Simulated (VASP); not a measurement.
Set up this calculation in VASP 6.6.1, as the native input.

* Task: single point
* Functional: PBE
* Potentials or basis: VASP PAW PBE potentials, release 64 (Si)
* Cutoff: 520 eV
* k mesh: 6 × 6 × 4
* Occupations: gaussian, width 0.1 eV
* Spin: no spin polarisation
* Dipole correction: no
* Further INCAR settings: ALGO = Normal; EDIFF = 1e-07; NBANDS = 16

The structure of Si lies in POSCAR:

```
Si
1.0
    1.7868949900     -4.2648852400      0.0000000000
    1.7868949900      4.2648852400      0.0000000000
    0.0000000000      0.0000000000      5.0474222700
Si
4
Direct
    0.5000000000      0.5000000000      0.7895990000
    0.5000000000      0.5000000000      0.2104010000
    0.3173019000      0.6826981000      0.5000000000
    0.6826981000      0.3173019000      0.5000000000
```

The input as run:

INCAR

```
SYSTEM = Si
ALGO = Normal
EDIFF = 1E-7
ENCUT = 520
GGA = PE
ISIF = 2
ISMEAR = 0
LASPH = .TRUE.
LCHARG = .FALSE.
LREAL = .FALSE.
LWAVE = .FALSE.
NBANDS = 16
NELM = 100
PREC = Accurate
SIGMA = 0.1
```

KPOINTS

```
k-points
0
G
  6 6 4
  0 0 0
```

Potentials or basis: VASP PAW PBE potentials, release 64 (Si).

The run is started by

```bash
$ cat potpaw_PBE.64/Si/POTCAR > POTCAR
$ mpirun -np 1 vasp_std > vasp.out
```

It gave:

```json
{
 "Pressure": "29.6 GPa",
 "Largest force": "1.724 eV/Å",
 "Band gap on the k mesh": "zero (band 8 reaches 7.49 eV, above the bottom of band 9 at 4.63 eV)"
}
```

Caveat: forces of over 1 eV/Å act on the atoms, so gaps and moduli don't describe the material at rest.

Wall time 40 s on 1 thread of Intel Xeon 6975P-C, on a shared host, peak memory 0.21 GiB.
